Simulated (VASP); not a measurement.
Computed with PBEsol GGA, VASP's PBE PAW potentials (set 64) (plane waves; VASP 6.6.1).

Input for VASP

File KPOINTS:
```
Automatic
0
gamma
  13 13 13
0 0 0
```

**POSCAR**
```
Ge
1
    0.0000000000     2.8319471054     2.8319471054
    2.8319471054     0.0000000000     2.8319471054
    2.8319471054     2.8319471054    -0.0000000000
Ge
2
Direct
  0.0000000000   0.0000000000   0.0000000000
  0.2500000000   0.2500000000   0.2500000000
```

INCAR:
```
SYSTEM  =  Ge
PREC  =  Accurate; ENCUT  =  400; LREAL  =  .FALSE.
LASPH  =  .TRUE.
EDIFF  =  1E-7; NELM  =  100; ALGO  =  Normal
LMAXMIX  =  4
ISMEAR  =  -5
GGA  =  PS
ISIF  =  2
LWAVE  =  .FALSE.; LCHARG  =  .TRUE.; LORBIT  =  11
NEDOS  =  601
```

POTCAR, in this order: Ge_d (PBE.64 set). Program: vasp_std.

The resulting files:

### OSZICAR
```
       N       E                     dE             d eps       ncg     rms          rms(c)
DAV:   1     0.149909774624E+03    0.14991E+03   -0.13431E+04  3080   0.369E+03
DAV:   2     0.883441540755E+01   -0.14108E+03   -0.13908E+03  3034   0.488E+02
DAV:   3    -0.947062312217E+01   -0.18305E+02   -0.18197E+02  3260   0.137E+02
DAV:   4    -0.100137217600E+02   -0.54310E+00   -0.54223E+00  3552   0.275E+01
DAV:   5    -0.100224233319E+02   -0.87016E-02   -0.87003E-02  3358   0.352E+00    0.325E+00
DAV:   6    -0.992332716078E+01    0.99096E-01   -0.38307E-02  3646   0.261E+00    0.187E+00
DAV:   7    -0.987220114985E+01    0.51126E-01   -0.73246E-02  3112   0.280E+00    0.159E-01
DAV:   8    -0.987326207321E+01   -0.10609E-02   -0.79213E-03  3386   0.143E+00    0.487E-02
DAV:   9    -0.987335491172E+01   -0.92839E-04   -0.30336E-04  3586   0.301E-01    0.139E-02
DAV:  10    -0.987336850828E+01   -0.13597E-04   -0.23832E-05  3380   0.531E-02    0.559E-03
DAV:  11    -0.987337005905E+01   -0.15508E-05   -0.20872E-06  3516   0.119E-02    0.130E-03
DAV:  12    -0.987336987601E+01    0.18304E-06   -0.50964E-07  3770   0.143E-02    0.283E-04
DAV:  13    -0.987336983255E+01    0.43454E-07   -0.10775E-08  1636   0.140E-03
   1 F= -.98733698E+01 E0= -.98733698E+01  d E =0.000000E+00
```

OUTCAR:
```
------------------------ aborting loop because EDIFF is reached ----------------------------------------
  FORCE on cell =-STRESS in cart. coord.  units (eV):
  Direction    XX          YY          ZZ          XY          YZ          ZX
  --------------------------------------------------------------------------------------
  Total       -0.0052695     -0.0052695     -0.0052695     -0.0000000      0.0000000     -0.0000000
  in kB       -0.1858651     -0.1858651     -0.1858651     -0.0000000      0.0000000     -0.0000000
  external PRESSURE =      -0.1858651 kB  Pullay stress =       0.0000000 kB
  volume of cell :       45.42
      direct lattice vectors                 reciprocal lattice vectors
     0.000000000  2.831947105  2.831947105    -0.176556970  0.176556970  0.176556970
     2.831947105  0.000000000  2.831947105     0.176556970 -0.176556970  0.176556970
     2.831947105  2.831947105  0.000000000     0.176556970  0.176556970 -0.176556970
 POSITION                                       TOTAL-FORCE (eV/Angst)
 -----------------------------------------------------------------------------------
      0.00000      0.00000      0.00000        -0.000000      0.000000     -0.000000
      1.41597      1.41597      1.41597         0.000000     -0.000000      0.000000
 -----------------------------------------------------------------------------------
    total drift:                                0.000000      0.000000      0.000000
  FREE ENERGIE OF THE ION-ELECTRON SYSTEM (eV)
  ---------------------------------------------------
  free  energy   TOTEN  =        -9.8733698326 eV

  energy  without entropy=       -9.8733698326  energy(sigma->0) =       -9.87336983

 total charge

# of ion       s       p       d       tot
------------------------------------------
    1        1.129   1.255  10.023  12.408
    2        1.129   1.255  10.023  12.408
--------------------------------------------------
tot          2.259   2.510  20.046  24.815
```
(Selected blocks of OUTCAR.)

OUTCAR:
```
 val. band max:        4.8283299977   @ k =   0.0000   0.0000   0.0000

 cond. band min:       4.8283300468   @ k =   0.0000   0.0000   0.0000


 Fermi energy:         4.8310508386

 k-point     1 :       0.0000    0.0000    0.0000
  band No.  band energies     occupation
      1     -19.9234      2.00000
      2     -19.9234      2.00000
      3     -19.9234      2.00000
      4     -19.8875      2.00000
      5     -19.8875      2.00000
      6     -19.6774      2.00000
      7     -19.6774      2.00000
      8     -19.6774      2.00000
      9     -19.6636      2.00000
     10     -19.6636      2.00000
     11      -7.9433      2.00000
     12       4.7925      2.00000
     13       4.8283      2.00000
     14       4.8283      2.00000
     15       4.8283      0.00001
     16       7.3598      0.00000
     17       7.3598      0.00000
     18       7.3598      0.00000

 k-point     2 :       0.0769    0.0000    0.0000
  band No.  band energies     occupation
      1     -19.9271      2.00000
      2     -19.9271      2.00000
      3     -19.9222      2.00000
      4     -19.8823      2.00000
      5     -19.8823      2.00000
      6     -19.6832      2.00000
      7     -19.6832      2.00000
      8     -19.6783      2.00000
      9     -19.6584      2.00000
     10     -19.6584      2.00000
     11      -7.8710      2.00000
     12       3.3943      2.00000
     13       4.6836      2.00000
     14       4.6836      2.00000
     15       5.7183     -0.00000
     16       7.5527      0.00000
     17       7.5527      0.00000
     18       7.6773      0.00000

 k-point     3 :       0.1538    0.0000    0.0000
  band No.  band energies     occupation
      1     -19.9340      2.00000
      2     -19.9340      2.00000
      3     -19.9196      2.00000
      4     -19.8716      2.00000
      5     -19.8716      2.00000
      6     -19.6924      2.00000
      7     -19.6924      2.00000
      8     -19.6814      2.00000
      9     -19.6507      2.00000
...
```

PBEsol without spin–orbit coupling closes the gap here: the valence and conduction bands touch at Γ. Real Ge is a semiconductor. For a metal the tetrahedron method with Blöchl corrections gives inexact stress and forces.

The compound is Ge in the diamond structure. It was relaxed first.
